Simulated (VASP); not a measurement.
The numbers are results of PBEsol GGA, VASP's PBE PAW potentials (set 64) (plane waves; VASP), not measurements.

VASP input:

INCAR:
```
SYSTEM = Tm
PREC = Accurate
ENCUT = 400
EDIFF = 1E-6
NELM = 100
ALGO = Normal
LREAL = .FALSE.
LASPH = .TRUE.
ISMEAR = 1
SIGMA = 0.1
GGA = PS
LMAXMIX = 6
LWAVE = .FALSE.
LCHARG = .FALSE.
IBRION = 2
ISIF = 3
NSW = 60
EDIFFG = -0.01
```

File POSCAR:
```
Tm
1
   -1.9332291063     1.9332291063     1.9332291063
    1.9332291063    -1.9332291063     1.9332291063
    1.9332291063     1.9332291063    -1.9332291063
Tm
1
Direct
  0.0000000000   0.0000000000   0.0000000000
```

File KPOINTS:
```
Automatic mesh
0
Gamma
12 12 12
0 0 0
```

POTCAR, in this order: Tm_3 (PBE.64 set). Program: vasp_std.

The resulting files:

File OSZICAR:
```
       N       E                     dE             d eps       ncg     rms          rms(c)
DAV:   1     0.383930316318E+01    0.38393E+01   -0.42801E+03  1200   0.819E+02
DAV:   2    -0.453501009212E+01   -0.83743E+01   -0.79380E+01  1528   0.904E+01
DAV:   3    -0.474685408536E+01   -0.21184E+00   -0.19711E+00  1576   0.956E+00
DAV:   4    -0.475075210836E+01   -0.38980E-02   -0.38711E-02  1800   0.105E+00
DAV:   5    -0.475075801931E+01   -0.59110E-05   -0.59106E-05  1592   0.340E-02    0.177E+01
DAV:   6    -0.474554910271E+01    0.52089E-02   -0.21305E-02  1728   0.171E+00    0.105E+01
DAV:   7    -0.475084673897E+01   -0.52976E-02   -0.34671E-02  1784   0.216E+00    0.238E-01
DAV:   8    -0.475060221466E+01    0.24452E-03   -0.13465E-03  1752   0.381E-01    0.278E-02
DAV:   9    -0.475060387117E+01   -0.16565E-05   -0.22902E-05  1536   0.501E-02    0.108E-02
DAV:  10    -0.475060138590E+01    0.24853E-05   -0.33965E-06  1496   0.203E-02    0.569E-03
DAV:  11    -0.475060144518E+01   -0.59280E-07   -0.12656E-07   672   0.390E-03
   1 F= -.47506014E+01 E0= -.47509800E+01  d E =-.475060E+01
```

**OUTCAR**
```
------------------------ aborting loop because EDIFF is reached ----------------------------------------
  FORCE on cell =-STRESS in cart. coord.  units (eV):
  Direction    XX          YY          ZZ          XY          YZ          ZX
  --------------------------------------------------------------------------------------
  Total        0.0013906      0.0013906      0.0013906      0.0000000      0.0000000      0.0000000
  in kB        0.0770911      0.0770911      0.0770911      0.0000000      0.0000000      0.0000000
  external PRESSURE =       0.0770911 kB  Pullay stress =       0.0000000 kB
  volume of cell :       28.90
      direct lattice vectors                 reciprocal lattice vectors
    -1.933229106  1.933229106  1.933229106     0.000000000  0.258634633  0.258634633
     1.933229106 -1.933229106  1.933229106     0.258634633  0.000000000  0.258634633
     1.933229106  1.933229106 -1.933229106     0.258634633  0.258634633  0.000000000
 POSITION                                       TOTAL-FORCE (eV/Angst)
 -----------------------------------------------------------------------------------
      0.00000      0.00000      0.00000         0.000000     -0.000000      0.000000
 -----------------------------------------------------------------------------------
    total drift:                                0.000000      0.000000     -0.000000
  FREE ENERGIE OF THE ION-ELECTRON SYSTEM (eV)
  ---------------------------------------------------
  free  energy   TOTEN  =        -4.7506014452 eV

  energy  without entropy=       -4.7517371449  energy(sigma->0) =       -4.75098001

 reached required accuracy - stopping structural energy minimisation
```
(Selected blocks of OUTCAR.)

**OUTCAR**
```
 val. band max:        3.1154941683   @ k =   0.5000   0.5000   0.1667

 cond. band min:       3.1469707170   @ k =   0.4167   0.0833   0.0833


 Fermi energy:         3.1204628784

 k-point     1 :       0.0000    0.0000    0.0000
  band No.  band energies     occupation
      1     -21.9813      2.00000
      2     -21.9813      2.00000
      3     -21.9813      2.00000
      4      -2.8230      2.00000
      5       5.1032     -0.00000
      6       5.1032     -0.00000
      7       5.1032     -0.00000
      8       7.4455      0.00000

 k-point     2 :       0.0833    0.0000    0.0000
  band No.  band energies     occupation
      1     -22.0276      2.00000
      2     -21.9957      2.00000
      3     -21.9815      2.00000
      4      -2.6094      2.00000
      5       4.9396     -0.00000
      6       5.0206     -0.00000
      7       5.3162      0.00000
      8       7.1909      0.00000

 k-point     3 :       0.1667    0.0000    0.0000
  band No.  band energies     occupation
      1     -22.1517      2.00000
      2     -22.0347      2.00000
      3     -21.9821      2.00000
      4      -2.0047      2.00000
      5       4.5380     -0.00000
      6       4.6530     -0.00000
      7       5.9441      0.00000
      8       6.9178      0.00000

 k-point     4 :       0.2500    0.0000    0.0000
  band No.  band energies     occupation
      1     -22.3159      2.00000
      2     -22.0875      2.00000
      3     -21.9828      2.00000
      4      -1.1271      2.00000
      5       4.0678     -0.00000
      6       4.0708     -0.00000
      7       6.9503      0.00000
      8       7.0225      0.00000

 k-point     5 :       0.3333    0.0000    0.0000
  band No.  band energies     occupation
      1     -22.4746      2.00000
      2     -22.1396      2.00000
      3     -21.9836      2.00000
      4      -0.2142      2.00000
      5       3.6611     -0.00000
      6       3.6937     -0.00000
      7       7.2704      0.00000
...
```

The 4f electrons are frozen in the core of the lanthanide potential, so 4f levels and their magnetism are missing. The crystal is a metal: the "val. band max" and "cond. band min" are only the levels on the k-mesh next to the Fermi energy, not the edges of a gap.

The structure was generated: Tm was put into the bcc type (Im-3m), which need not be its known phase. It was relaxed first. The start is the result of an earlier pass.
